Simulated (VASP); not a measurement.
Data:

```yaml
crystal:
  lattice:
    - [0.00000, 2.01172, 2.02141]
    - [2.07098, 0.00000, 2.02141]
    - [2.07098, 2.01172, 0.00000]
  atoms:
    - { symbol: Au, position: [0.00000, 0.00000, 0.00000] }
```

Computed with PBE GGA, VASP's PBE PAW potentials (set 64) (plane waves; VASP). Numerical set-up: 400 eV cut-off, 14×14×14 Γ-centred mesh, first-order Methfessel-Paxton smearing of 0.10 eV, potentials Au.

Q: Give the stress tensor in GPa (positive for a compressed cell).

A: 
```
10.10   0.00   0.00
 0.00  11.00   0.00
 0.00   0.00  10.87
```
The pressure is its mean diagonal, 10.66 GPa.

The compound is Au in the fcc structure. The cell was not relaxed at this level, and the lattice is strained from cubic to face-centred orthorhombic.
